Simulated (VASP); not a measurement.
Method: PBE GGA, VASP's PBE PAW potentials (set 64) (plane waves; VASP 6.6.1).

VASP input:

POSCAR:
```
CdI2
14.8163160
  0.1461325600  -0.2531090392   0.0000000000
  0.1461325600   0.2531090392   0.0000000000
  0.0000000000   0.0000000000   0.5000000005
Cd I
1 2
Direct
  1.0000000000   0.0000000000   0.0000000000
  0.3333330000   0.6666670000   0.2318990081
  0.6666670000   0.3333330000   0.7681009919
```

### INCAR
```
SYSTEM  =  CdI2
PREC  =  Accurate; ENCUT  =  480; LREAL  =  .FALSE.
LASPH  =  .TRUE.
EDIFF  =  1E-7; NELM  =  100; ALGO  =  Normal
LMAXMIX  =  4
ISMEAR  =  0; SIGMA  =  0.05
GGA  =  PE
ISIF  =  2
LWAVE  =  .FALSE.; LCHARG  =  .FALSE.
```

**KPOINTS**
```
kpoints
0
G
6 6 4
0 0 0
```

POTCAR, in this order: Cd I (PBE.64 set). Program: vasp_std.

Task: What will the output report for the number of irreducible k-points (NKPTS), number of bands (NBANDS), largest plane-wave count, number of space-group operations, FFT grid (NGX, NGY, NGZ)?

Result: 
| Item | Result |
|---|---|
| number of irreducible k-points (NKPTS) | 24 |
| number of bands (NBANDS) | 17 |
| largest plane-wave count | 2906 |
| number of space-group operations | 12 |
| FFT grid (NGX, NGY, NGZ) | 32 × 32 × 54 |

The compound is CdI2 in the 1T layered structure. It was relaxed first, which changed the volume by +13 %.
